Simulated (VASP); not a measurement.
Calculation: PBE GGA, VASP's PBE PAW potentials (set 64) (plane waves; VASP).

VASP ran on this input.

INCAR:
```
SYSTEM = PbO2(110) slab
PREC = Normal
ENCUT = 450
EDIFF = 1E-6
NELM = 100
ALGO = Normal
LREAL = Auto
LASPH = .TRUE.
ISMEAR = 1
SIGMA = 0.1
GGA = PE
LMAXMIX = 4
LWAVE = .FALSE.
LCHARG = .FALSE.
NELMIN = 4
LDIPOL = .TRUE.
IDIPOL = 3
DIPOL = 0.5 0.5 0.5
LVHAR = .TRUE.
LORBIT = 11
```

### KPOINTS
```
Automatic mesh
0
Gamma
4 8 1
0 0 0
```

File POSCAR:
```
PbO2(110) slab
7.1889430
  1.0000000316   0.0000000000   0.0000000000
  0.0000000000   0.4795779900   0.0000000000
  0.0000000000   0.0000000000   4.1384281211
O Pb
16 8
Cartesian
  0.2500000079   0.0000000000   1.1168825606
  0.7500000237   0.0000000000   1.6380530520
  0.5651471509   0.2397889950   1.2931140740
  0.9348528964   0.2397889950   1.2931140740
  0.2500000079   0.0000000000   1.5002875075
  0.2500000079   0.0000000000   2.1149007269
  0.0562086084   0.2397889950   1.8172111616
  0.4437914074   0.2397889950   1.8172111616
  0.7500000237   0.0000000000   2.0235273941
  0.7500000237   0.0000000000   2.6381406136
  0.5562086242   0.2397889950   2.3212169595
  0.9437914232   0.2397889950   2.3212169595
  0.2500000079   0.0000000000   2.5003750691
  0.0651471352   0.2397889950   2.8453140470
  0.4348528806   0.2397889950   2.8453140470
  0.7500000237   0.0000000000   3.0215455604
  0.7500000237   0.0000000000   1.3400543146
  0.2500000079   0.2397889950   1.2922199915
  0.2500000079   0.0000000000   1.8033277119
  0.7500000237   0.2397889950   1.8365751784
  0.7500000237   0.0000000000   2.3351004092
  0.2500000079   0.2397889950   2.3018529427
  0.2500000079   0.0000000000   2.7983738065
  0.7500000237   0.2397889950   2.8462081296
```

POTCAR, in this order: O Pb_d (PBE.64 set). Program: vasp_std. Read from the step before: WAVECAR.

What VASP printed:

File OUTCAR:
```
 ion  position               nearest neighbor table
   1  0.250  0.000  0.270-  18 2.14  18 2.14
   2  0.750  0.000  0.396-  17 2.14  20 2.24  20 2.24
   3  0.565  0.500  0.312-  17 2.20  17 2.20  18 2.27
   4  0.935  0.500  0.312-  17 2.20  17 2.20  18 2.27
   5  0.250  0.000  0.363-  19 2.18  18 2.28  18 2.28
   6  0.250  0.000  0.511-  22 2.19  22 2.19  19 2.24
   7  0.056  0.500  0.439-  20 2.21  19 2.22  19 2.22
   8  0.444  0.500  0.439-  20 2.21  19 2.22  19 2.22
   9  0.750  0.000  0.489-  20 2.19  20 2.19  21 2.24
  10  0.750  0.000  0.637-  21 2.18  24 2.28  24 2.28
  11  0.556  0.500  0.561-  22 2.21  21 2.22  21 2.22
  12  0.944  0.500  0.561-  22 2.21  21 2.22  21 2.22
  13  0.250  0.000  0.604-  23 2.14  22 2.24  22 2.24
  14  0.065  0.500  0.688-  23 2.20  23 2.20  24 2.27
  15  0.435  0.500  0.688-  23 2.20  23 2.20  24 2.27
  16  0.750  0.000  0.730-  24 2.14  24 2.14
  17  0.750  0.000  0.324-   2 2.14   3 2.20   4 2.20   3 2.20   4 2.20  20 3.96  20 3.96  18 4.00
                            18 4.00  18 4.00  18 4.00
  18  0.250  0.500  0.312-   1 2.14   1 2.14   4 2.27   3 2.27   5 2.28   5 2.28  17 4.00  17 4.00
                            17 4.00  17 4.00  19 4.06  19 4.06
  19  0.250  0.000  0.436-   5 2.18   7 2.22   8 2.22   7 2.22   8 2.22   6 2.24  22 3.98  22 3.98
                            20 3.99  20 3.99  20 3.99  20 3.99  18 4.06  18 4.06
  20  0.750  0.500  0.444-   9 2.19   9 2.19   7 2.21   8 2.21   2 2.24   2 2.24  17 3.96  17 3.96
                            21 3.98  21 3.98  19 3.99  19 3.99  19 3.99  19 3.99
  21  0.750  0.000  0.564-  10 2.18  11 2.22  12 2.22  11 2.22  12 2.22   9 2.24  20 3.98  20 3.98
                            22 3.99  22 3.99  22 3.99  22 3.99  24 4.06  24 4.06
  22  0.250  0.500  0.556-   6 2.19   6 2.19  12 2.21  11 2.21  13 2.24  13 2.24  23 3.96  23 3.96
                            19 3.98  19 3.98  21 3.99  21 3.99  21 3.99  21 3.99
  23  0.250  0.000  0.676-  13 2.14  14 2.20  15 2.20  14 2.20  15 2.20  22 3.96  22 3.96  24 4.00
                            24 4.00  24 4.00  24 4.00
  24  0.750  0.500  0.688-  16 2.14  16 2.14  14 2.27  15 2.27  10 2.28  10 2.28  23 4.00  23 4.00
                            23 4.00  23 4.00  21 4.06  21 4.06
  LATTYP: Found a simple orthorhombic cell.
 ALAT       =     3.4476588339
 B/A-ratio  =     2.0851666517
 C/A-ratio  =     8.6293120362
 Subroutine PRICEL returns:
 Original cell was already a primitive cell.
 Subroutine GETGRP returns: Found  8 space group operations
...
```

### OSZICAR
```
       N       E                     dE             d eps       ncg     rms          rms(c)
DAV:   1    -0.125828493765E+03   -0.12583E+03   -0.27831E-05  5508   0.315E-02    0.197E-02
DAV:   2    -0.125828512219E+03   -0.18453E-04   -0.10464E-04  5176   0.617E-02    0.398E-02
DAV:   3    -0.125828485405E+03    0.26814E-04   -0.44672E-05  3916   0.372E-02    0.263E-03
DAV:   4    -0.125828486603E+03   -0.11982E-05   -0.49461E-06  3952   0.862E-03    0.132E-03
DAV:   5    -0.125828486673E+03   -0.69860E-07   -0.29789E-07  2312   0.285E-03
   1 F= -.12582849E+03 E0= -.12583258E+03  d E =0.122667E-01
```

OUTCAR:
```
------------------------ aborting loop because EDIFF is reached ----------------------------------------
  FORCE on cell =-STRESS in cart. coord.  units (eV):
  Direction    XX          YY          ZZ          XY          YZ          ZX
  --------------------------------------------------------------------------------------
  Total       -0.9413307     -9.2827173     -2.8559274      0.0000000      0.0000000     -0.0000000
  in kB       -2.0453282    -20.1695363     -6.2053739      0.0000000      0.0000000     -0.0000000
  external PRESSURE =      -9.4734128 kB  Pullay stress =       0.0000000 kB
  volume of cell :      737.38
      direct lattice vectors                 reciprocal lattice vectors
     7.188943227  0.000000000  0.000000000     0.139102503  0.000000000  0.000000000
     0.000000000  3.447658834  0.000000000     0.000000000  0.290051901  0.000000000
     0.000000000  0.000000000 29.750923872     0.000000000  0.000000000  0.033612402
 POSITION                                       TOTAL-FORCE (eV/Angst)
 -----------------------------------------------------------------------------------
      1.79724      0.00000      8.02921        -0.000000     -0.000000      0.016468
      5.39171      0.00000     11.77587         0.000000     -0.000000      0.014002
      4.06281      1.72383      9.29612        -0.004106     -0.000000     -0.006027
      6.72060      1.72383      9.29612         0.004106     -0.000000     -0.006027
      1.79724      0.00000     10.78548         0.000000     -0.000000     -0.002047
      1.79724      0.00000     15.20390         0.000000     -0.000000     -0.020745
      0.40408      1.72383     13.06383        -0.009776     -0.000000     -0.021731
      3.19039      1.72383     13.06383         0.009776      0.000000     -0.021731
      5.39171      0.00000     14.54702         0.000000     -0.000000      0.020745
      5.39171      0.00000     18.96544         0.000000     -0.000000      0.002047
      3.99855      1.72383     16.68710        -0.009776     -0.000000      0.021731
      6.78486      1.72383     16.68710         0.009776      0.000000      0.021731
      1.79724      0.00000     17.97505         0.000000     -0.000000     -0.014002
      0.46834      1.72383     20.45480        -0.004106     -0.000000      0.006027
      3.12613      1.72383     20.45480         0.004106      0.000000      0.006027
      5.39171      0.00000     21.72172         0.000000     -0.000000     -0.016468
      5.39171      0.00000      9.63357         0.000000     -0.000000      0.019749
      1.79724      1.72383      9.28970        -0.000000     -0.000000     -0.002280
      1.79724      0.00000     12.96402        -0.000000     -0.000000     -0.007592
      5.39171      1.72383     13.20303         0.000000     -0.000000      0.013191
      5.39171      0.00000     16.78690         0.000000     -0.000000      0.007592
      1.79724      1.72383     16.54789        -0.000000      0.000000     -0.013191
      1.79724      0.00000     20.11735         0.000000     -0.000000     -0.019749
      5.39171      1.72383     20.46123         0.000000     -0.000000      0.002280
 -----------------------------------------------------------------------------------
    total drift:                                0.000000      0.000000     -0.000000
  FREE ENERGIE OF THE ION-ELECTRON SYSTEM (eV)
  ---------------------------------------------------
  free  energy   TOTEN  =      -125.8284866728 eV

  energy  without entropy=     -125.8407533791  energy(sigma->0) =     -125.83257557

 total charge

# of ion       s       p       d       tot
------------------------------------------
    1        1.604   3.287   0.000   4.890
    2        1.588   3.380   0.000   4.968
    3        1.597   3.340   0.000   4.937
    4        1.597   3.340   0.000   4.937
    5        1.592   3.345   0.000   4.937
    6        1.590   3.370   0.000   4.960
    7        1.589   3.366   0.000   4.956
    8        1.589   3.366   0.000   4.956
    9        1.590   3.370   0.000   4.960
   10        1.592   3.345   0.000   4.937
   11        1.589   3.366   0.000   4.956
   12        1.589   3.366   0.000   4.956
   13        1.588   3.380   0.000   4.968
   14        1.597   3.340   0.000   4.937
   15        1.597   3.340   0.000   4.937
   16        1.604   3.287   0.000   4.890
   17        1.108   0.725   9.973  11.807
   18        1.079   0.733   9.992  11.805
   19        1.060   0.728  10.004  11.791
   20        1.053   0.733  10.008  11.794
   21        1.060   0.728  10.004  11.791
   22        1.053   0.733  10.008  11.794
   23        1.108   0.725   9.973  11.807
   24        1.079   0.733   9.992  11.805
--------------------------------------------------
tot         34.091  59.425  79.955 173.471
```
(Selected blocks of OUTCAR.)

At this cut-off the stress carries a Pulay error, which pulls relaxed volumes low.

The cell is a thin slab with vacuum, built from PbO2 (rutile): (110) face.
